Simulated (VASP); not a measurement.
VASP runs on Ag₂Sn₂Sr (space group I4/mmm) share one base input (LDA (Ceperley-Alder, Perdew-Zunger), plane waves, VASP's LDA PAW potentials (set 64)) and change the settings named in each case.

POSCAR:
```
Sr(AgSn)2
1
   -2.3550300000     2.3550300000     5.8031050000
    2.3550300000    -2.3550300000     5.8031050000
    2.3550300000     2.3550300000    -5.8031050000
Sr Ag Sn
1 2 2
Direct
  0.0000000000   0.0000000000   0.0000000000
  0.2500000000   0.7500000000   0.5000000000
  0.7500000000   0.2500000000   0.5000000000
  0.3788100000   0.3788100000   0.0000000000
  0.6211900000   0.6211900000   0.0000000000
```

INCAR:
```
SYSTEM = Sr(AgSn)2
PREC = Accurate
ENCUT = 300
EDIFF = 1E-6
NELM = 100
ALGO = Normal
LREAL = .FALSE.
LASPH = .TRUE.
ISMEAR = 0
SIGMA = 0.05
LMAXMIX = 4
LWAVE = .FALSE.
LCHARG = .FALSE.
ISIF = 2
```

### KPOINTS
```
K-points
0
gamma
  6 6 6
0 0 0
```

POTCAR, in this order: Sr_sv Ag Sn_d (LDA.64 set). Program: vasp_std.

```
change                                                                                                                                                  E(σ→0) (eV/atom)  pressure (GPa)  largest force (eV/Å)  −TS (eV)
------------------------------------------------------------------------------------------------------------------------------------------------------  ----------------  --------------  --------------------  --------
base run                                                                                                                                                         -4.0693           -4.41                 0.243   -0.0011
GGA = PS, POTCAR Sr_sv Ag Sn_d (PBE.64 set)                                                                                                                      -3.7754           -2.28                 0.145   -0.0011
GGA_COMPAT = .FALSE., LNONCOLLINEAR = .TRUE., LSORBIT = .TRUE., MAGMOM = 0.0 0.0 0.0 0.0 0.0 0.0 0.0 0.0 0.0 0.0 0.0 0.0 0.0 0.0 0.0, program vasp_ncl           -4.1229             ___                   ___   -0.0011
KPOINTS 7×7×7 Γ-centred mesh                                                                                                                                     -4.0717             ___                   ___       ___
```

Question: Complete the blanks.

Answer: 
- KPOINTS 7×7×7 Γ-centred mesh, pressure (GPa): -4.35
- KPOINTS 7×7×7 Γ-centred mesh, largest force (eV/Å): 0.229
- KPOINTS 7×7×7 Γ-centred mesh, −TS (eV): -0.0018
- GGA_COMPAT = .FALSE., LNONCOLLINEAR = .TRUE., LSORBIT = .TRUE., MAGMOM = 0.0 0.0 0.0 0.0 0.0 0.0 0.0 0.0 0.0 0.0 0.0 0.0 0.0 0.0 0.0, program vasp_ncl, pressure (GPa): -4.47
- GGA_COMPAT = .FALSE., LNONCOLLINEAR = .TRUE., LSORBIT = .TRUE., MAGMOM = 0.0 0.0 0.0 0.0 0.0 0.0 0.0 0.0 0.0 0.0 0.0 0.0 0.0 0.0 0.0, program vasp_ncl, largest force (eV/Å): 0.250

Energies of different potentials or functionals have different zeros.  Unless said otherwise, spin-orbit coupling is left out, though it shifts the bands of the heavy elements here. At 300 eV the pressure can carry a Pulay error. The 6×6×6 mesh is not converged for this metal: going to 7×7×7 moves the pressure and the largest force by at least as much as spin-orbit coupling does, and the change in −TS is a mesh effect too.

Left out are runs that ran out of time, are held back, or changed the cell or the kind of run, fixed moments of cells without a moment, rows past the twelfth, gaps on odd meshes, pressures of charged cells and columns that move by less than the noise.

The structure comes from a computed database's Ag2Sn2Sr entry (I4/mmm); how it stands against other phases isn't given here. The cell was not relaxed at this level, forces remain on its atoms.
